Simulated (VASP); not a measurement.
# LiAgF3 (Pm-3m) in VASP: relaxation of cell and atoms with r2SCAN

Aim: the relaxation of cell and atoms of LiAgF3 with r2SCAN.

Program: VASP 6.6.1. These are calculated values, not measurements. Logs are shortened: lines on timing, memory, paths and dates and some standing lists are left out, and cuts for length are marked.

### 1 The cell of the first run

Symmetry: Pm-3m, No. 221, cubic system. The conventional cell has a = 4.002 Å, b = 4.002 Å, c = 4.002 Å, α = 90.00°, β = 90.00°, γ = 90.00°. Li (site symmetry m-3m) has 6 F at 2.00 Å within 2.7 Å. Ag (site symmetry m-3m) has 12 F at 2.83 Å and 8 Li at 3.47 Å within 3.7 Å. Within 2.7 Å of F (site symmetry 4/mmm) lie 2 Li at 2.00 Å.

### 2 Relaxation of cell and atoms, r2SCAN, collinear spin

POSCAR reads:

```
LiAgF3
1.0
    4.0021645732      0.0000000000      0.0000000000
    0.0000000000      4.0021645732      0.0000000000
    0.0000000000      0.0000000000      4.0021645732
Li Ag F
1 1 3
Direct
    0.5000000000      0.5000000000      0.5000000000
    0.0000000000      0.0000000000      0.0000000000
    0.0000000000      0.5000000000      0.5000000000
    0.5000000000      0.0000000000      0.5000000000
    0.5000000000      0.5000000000      0.0000000000
```

INCAR.step1 reads:

```
SYSTEM = LiAgF3
ALGO = Normal
EDIFF = 1E-5
EDIFFG = -0.005
ENCUT = 830
GGA = PE
GGA_COMPAT = .False.
IBRION = 2
ISIF = 3
ISMEAR = 0
ISPIN = 2
LASPH = .True.
LCHARG = .False.
LMAXMIX = 4
LREAL = .False.
LWAVE = .True.
MAGMOM = 0 0.35 0.25 0.25 0.25
NELM = 200
NELMIN = 4
NSW = 100
PREC = Accurate
SIGMA = 0.1
```

INCAR.step2 reads:

```
SYSTEM = LiAgF3
ALGO = Normal
EDIFF = 1E-7
EDIFFG = -0.04
ENCUT = 830
GGA_COMPAT = .False.
IBRION = 2
ISIF = 3
ISMEAR = 0
ISPIN = 2
ISTART = 1
LASPH = .True.
LCHARG = .False.
LMAXMIX = 4
LMIXTAU = .True.
LORBIT = 11
LREAL = .False.
LWAVE = .False.
MAGMOM = 0 0.35 0.25 0.25 0.25
METAGGA = R2SCAN
NELM = 200
NELMIN = 4
NSW = 90
PREC = Accurate
SIGMA = 0.1
```

KPOINTS reads:

```
k-points
0
Gamma
  4 4 4
  0 0 0
```

Potentials or basis: VASP PAW PBE potentials, release 64 (Li_sv, Ag, F).

The run is started by

```
cat potpaw_PBE.64/Li_sv/POTCAR potpaw_PBE.64/Ag/POTCAR potpaw_PBE.64/F/POTCAR > POTCAR
cp INCAR.step1 INCAR
mpirun -np 1 vasp_std > vasp.out
cp INCAR.step2 INCAR
mpirun -np 1 vasp_std > vasp.out
```

OUTCAR:

```text
SYSTEM = LiAgF3
   EDIFF = 1E-7
   EDIFFG = -0.04
   ENCUT = 830
   IBRION = 2
   ISIF = 3
   ISMEAR = 0
   ISPIN = 2
   ISTART = 1
   LASPH = .True.
   LORBIT = 11
   LREAL = .False.
   METAGGA = R2SCAN
   NELM = 200
   NELMIN = 4
   NSW = 90
   PREC = Accurate

 ion  position               nearest neighbor table
   1  0.500  0.500  0.500-   3 2.00   4 2.00   5 2.00   5 2.00   4 2.00   3 2.00
   2  0.000  0.000  0.000-
   3  0.000  0.500  0.500-   1 2.00   1 2.00
   4  0.500  0.000  0.500-   1 2.00   1 2.00
   5  0.500  0.500  0.000-   1 2.00   1 2.00

  LATTYP: Found a simple cubic cell.
 ALAT       =     4.0021645732

  Lattice vectors:

 A1 = (   4.0021645732,   0.0000000000,   0.0000000000)
 A2 = (   0.0000000000,   4.0021645732,   0.0000000000)
 A3 = (   0.0000000000,   0.0000000000,   4.0021645732)

Analysis of symmetry for initial positions (statically):
=====================================================================
 Subroutine PRICEL returns:
 Original cell was already a primitive cell.

 Routine SETGRP: Setting up the symmetry group for a
 simple cubic supercell.

 Subroutine GETGRP returns: Found 48 space group operations
 (whereof 48 operations were pure point group operations)
 out of a pool of 48 trial point group operations.

The static configuration has the point symmetry O_h .

Analysis of symmetry for dynamics (positions and initial velocities):
=====================================================================
 Subroutine PRICEL returns:
 Original cell was already a primitive cell.

 Routine SETGRP: Setting up the symmetry group for a
 simple cubic supercell.

 Subroutine GETGRP returns: Found 48 space group operations
 (whereof 48 operations were pure point group operations)
 out of a pool of 48 trial point group operations.

The dynamic configuration has the point symmetry O_h .

Analysis of structural, dynamic, and magnetic symmetry:
=====================================================================
 Subroutine PRICEL returns:
 Original cell was already a primitive cell.

 Routine SETGRP: Setting up the symmetry group for a
 simple cubic supercell.

 Subroutine GETGRP returns: Found 48 space group operations
 (whereof 48 operations were pure point group operations)
 out of a pool of 48 trial point group operations.

The overall configuration has the point symmetry O_h .

 Subroutine INISYM returns: Found 48 space group operations
 (whereof 48 operations are pure point group operations),
 and found     1 'primitive' translations

----------------------------------------------------------------------------------------

                                     Primitive cell

  volume of cell :      64.1040

  direct lattice vectors                    reciprocal lattice vectors
     4.002164573  0.000000000  0.000000000     0.249864787  0.000000000  0.000000000
     0.000000000  4.002164573  0.000000000     0.000000000  0.249864787  0.000000000
     0.000000000  0.000000000  4.002164573     0.000000000  0.000000000  0.249864787

  length of vectors
     4.002164573  4.002164573  4.002164573     0.249864787  0.249864787  0.249864787

  position of ions in fractional coordinates (direct lattice)
     0.500000000  0.500000000  0.500000000
     0.000000000  0.000000000  0.000000000
     0.000000000  0.500000000  0.500000000
     0.500000000  0.000000000  0.500000000
     0.500000000  0.500000000  0.000000000

  ion indices of the primitive-cell ions
   primitive index   ion index
                 1           1
                 2           2
                 3           3
                 4           4
                 5           5

----------------------------------------------------------------------------------------

 KPOINTS: k-points

Automatic generation of k-mesh.
 Grid dimensions read from file:
 generate k-points for:    4    4    4

 Generating k-lattice:

  Cartesian coordinates                     Fractional coordinates (reciprocal lattice)
     0.062466197  0.000000000  0.000000000     0.250000000  0.000000000  0.000000000
     0.000000000  0.062466197  0.000000000     0.000000000  0.250000000  0.000000000
     0.000000000  0.000000000  0.062466197     0.000000000  0.000000000  0.250000000

  Length of vectors
     0.062466197  0.062466197  0.062466197

  Shift w.r.t. Gamma in fractional coordinates (k-lattice)
     0.000000000  0.000000000  0.000000000

 Subroutine IBZKPT returns following result:
 ===========================================

 Found     10 irreducible k-points:

 Following reciprocal coordinates:
            Coordinates               Weight
  0.000000  0.000000  0.000000      1.000000
  0.250000  0.000000  0.000000      6.000000
  0.500000  0.000000  0.000000      3.000000
  0.250000  0.250000  0.000000     12.000000
  0.500000  0.250000  0.000000     12.000000
  0.500000  0.500000  0.000000      3.000000
  0.250000  0.250000  0.250000      8.000000
  0.500000  0.250000  0.250000     12.000000
  0.500000  0.500000  0.250000      6.000000
  0.500000  0.500000  0.500000      1.000000
   k-points           NKPTS =     10   k-points in BZ     NKDIM =     10   number of bands    NBANDS=     22
   number of dos      NEDOS =    301   number of ions     NIONS =      5
   total plane-waves  NPLWV =  64000
   dimension x,y,z NGX =    40 NGY =   40 NGZ =   40
   dimension x,y,z NGXF=    80 NGYF=   80 NGZF=   80
   ions per type =               1   1   3
   NGX,Y,Z   is equivalent  to a cutoff of  16.62, 16.62, 16.62 a.u.
   NGXF,Y,Z  is equivalent  to a cutoff of  33.23, 33.23, 33.23 a.u.
 SYSTEM =  LiAgF3
   PREC   = accura    normal or accurate (medium, high low for compatibility)
   ISTART =      1    job   : 0-new  1-cont  2-samecut
   ICHARG =      0    charge: 1-file 2-atom 10-const
   ISPIN  =      2    spin polarized calculation?
   LNONCOLLINEAR =      F non collinear calculations
   LSORBIT =      F    spin-orbit coupling
   LASPH  =      T    aspherical Exc in radial PAW
   ENCUT  =  830.0 eV  61.00 Ry    7.81 a.u.   9.40  9.40  9.40*2*pi/ulx,y,z
   NELM   =    200;   NELMIN=  4; NELMDL=  0     # of ELM steps
   EDIFF  = 0.1E-06   stopping-criterion for ELM
   LREAL  =      F    real-space projection
   EDIFFG = -.4E-01   stopping-criterion for IOM
   NSW    =     90    number of steps for IOM
   IBRION =      2    ionic relax: 0-MD 1-quasi-New 2-CG
   NFREE  =      1    steps in history (QN), initial steepest desc. (CG)
   ISIF   =      3    stress and relaxation
   ISYM   =      2    0-nonsym 1-usesym 2-fastsym
   POTIM  = 0.5000    time-step for ionic-motion
   TEBEG  =    0.0;   TEEND  =   0.0 temperature during run
   PSTRESS=    0.0 pullay stress
   NELECT =      35.0000    total number of electrons
   NUPDOWN=      -1.0000    fix difference up-down
   EMIN   =  10.00;   EMAX   =-10.00  energy-range for DOS
   EFERMI =   0.00;   METHOD = LEGACY
   ISMEAR =     0;   SIGMA  =   0.10  broadening in eV -4-tet -1-fermi 0-gaus
   EFERMI_NEDOS =   21; number of points for ismear=-14 and -15
   IALGO  =     38    algorithm
   IMIX   =      4    mixing-type and parameters
     AMIX     =   0.40;   BMIX     =  1.00
     AMIX_MAG =   1.60;   BMIX_MAG =  1.00
  volume/ion in A,a.u.               =      12.82        86.52
  Fermi-wavevector in a.u.,A,eV,Ry     =   1.338040  2.528530 24.359220  1.790352
  Thomas-Fermi vector in A             =   2.466542
   LORBIT       =     11    0 simple, 1 ext, 2 COOP (PROOUT), +10 PAW based schemes
   METAGGA = R2SCAN    functional components
   LHFCALC =     F    Hartree Fock is set to
   AEXX    =    0.0000 exact exchange contribution
   IVDW    =     0    specifies the selected vdW correction
   LEPSILON=     F    determine dielectric tensor
   LRPA    =     F    only Hartree local field effects (RPA)
 conjugate gradient relaxation of ions
 spin polarized calculation
 Gauss-broadening in eV      SIGMA  =   0.10
  energy-cutoff  :      830.00
  volume of cell :       64.10
 maximum number of plane-waves:      3514
 NGX is ok and might be reduce to    40
   NGX = 19   NGY = 19   NGZ = 19

--------------------------------------- Ionic step        1  -------------------------------------------

 number of electron      35.0000021 magnetization       1.0000001

 Free energy of the ion-electron system (eV)
  ---------------------------------------------------
  ext. energy  EPLUGINS =         0.00000000
  ---------------------------------------------------
  free energy    TOTEN  =       -41.42313560 eV

  energy without entropy =      -41.38812245  energy(sigma->0) =      -41.40562903

 E-fermi :  -1.2008     XC(G=0): -10.2231

 val. band max:       -1.2134148706   @ k =   0.5000   0.0000   0.0000
 cond. band min:      -1.1884566551   @ k =   0.5000   0.5000   0.2500
 fundamental gap:      0.0249582155
 Fermi energy:        -1.2007697171

 spin component 1

 k-point     1 :       0.0000    0.0000    0.0000
  band No.  band energies     occupation
      1     -43.1771      1.00000
      2     -22.8665      1.00000
      3     -22.3083      1.00000
      4     -22.3083      1.00000
      5      -3.9907      1.00000
      6      -3.9907      1.00000
[... 1118 lines left out ...]
  energy  without entropy=      -42.0150857155  energy(sigma->0) =      -42.02530399

--------------------------------------- Ionic step        4  -------------------------------------------

 number of electron      34.9999998 magnetization       1.0000000

 Free energy of the ion-electron system (eV)
  ---------------------------------------------------
  ext. energy  EPLUGINS =         0.00000000
  ---------------------------------------------------
  free energy    TOTEN  =       -42.03785753 eV

  energy without entropy =      -42.01833459  energy(sigma->0) =      -42.02809606

 E-fermi :   1.0092     XC(G=0): -11.6497

 val. band max:        0.9375670712   @ k =   0.5000   0.5000   0.2500
 cond. band min:       1.0245615571   @ k =   0.5000   0.2500   0.2500
 fundamental gap:      0.0869944860
 Fermi energy:         1.0092077941

 spin component 1

 k-point     1 :       0.0000    0.0000    0.0000
  band No.  band energies     occupation
      1     -40.6990      1.00000
      2     -21.5442      1.00000
      3     -20.5334      1.00000
      4     -20.5334      1.00000
      5      -2.8975      1.00000
      6      -2.8975      1.00000
[... 524 lines left out ...]
  FREE ENERGIE OF THE ION-ELECTRON SYSTEM (eV)
  ---------------------------------------------------
  free  energy   TOTEN  =       -42.0378575253 eV

  energy  without entropy=      -42.0183345933  energy(sigma->0) =      -42.02809606

 reached required accuracy - stopping structural energy minimisation

 total charge

# of ion       s       p       d       tot
------------------------------------------
    1        2.032   0.031   0.000   2.063
    2        0.139   0.111   9.110   9.360
    3        1.742   4.344   0.000   6.086
    4        1.742   4.344   0.000   6.086
    5        1.742   4.344   0.000   6.086
--------------------------------------------------
tot          7.397  13.173   9.110  29.680

 magnetization (x)

# of ion       s       p       d       tot
------------------------------------------
    1       -0.000  -0.000   0.000  -0.001
    2       -0.007  -0.005   0.457   0.445
    3        0.001   0.181   0.000   0.182
    4        0.001   0.181   0.000   0.182
    5        0.001   0.181   0.000   0.182
--------------------------------------------------
tot         -0.005   0.537   0.457   0.989
```

It took 27 min on 1 thread of Intel Xeon 8259CL, shared host; peak memory 0.35 GiB.

What came out:

- Free energy: -42.0379 eV
- Relaxed volume: 10.02 Å³/atom
- Relaxed cell: a = 3.686 Å, b = 3.686 Å, c = 3.686 Å, α = 90.00°, β = 90.00°, γ = 90.00°
- Space group after relaxing (to 0.1 Å): Pm-3m (No. 221)
- Energy gained by relaxing: 122.9 meV/atom
- Ionic steps: 4
- Pressure after relaxing: 0.5 GPa
- Band gap on the k mesh: zero (filled and empty bands overlap)
- Net moment: 1.00 μB per cell
- Site moments: Li -0.00; Ag +0.45; F +0.18 μB
- Valence electrons inside the program's atomic spheres: Li 2.06; Ag 9.36; F 6.09

Step by step:
| step | energy change (eV) | largest force (eV/Å) | pressure (GPa) | volume (Å³) |
| --- | --- | --- | --- | --- |
| 1 | 0.0000 | 0.0000 | -11.21 | 64.10 |
| 2 | -0.4731 | 0.0000 | -7.08 | 56.14 |
| 3 | -0.6124 | 0.0000 | -1.36 | 51.12 |
| 4 | -0.6147 | 0.0000 | 0.47 | 50.09 |

Final structure:
```
CELL_PARAMETERS angstrom
3.68626 0.00000 0.00000
0.00000 3.68626 0.00000
0.00000 0.00000 3.68626
ATOMIC_POSITIONS crystal
Li 0.50000 0.50000 0.50000
Ag 0.00000 0.00000 0.00000
F 0.00000 0.50000 0.50000
F 0.50000 0.00000 0.50000
F 0.50000 0.50000 0.00000
```

Caveat: the k points lie up to 0.43 Å⁻¹ apart in the final cell, too coarse for converged energies and pressures of a metal; the volume moved by over 15 % at a fixed basis, so the end points are rough; the PAW data sets were made with another functional, which shifts forces and pressure a little.
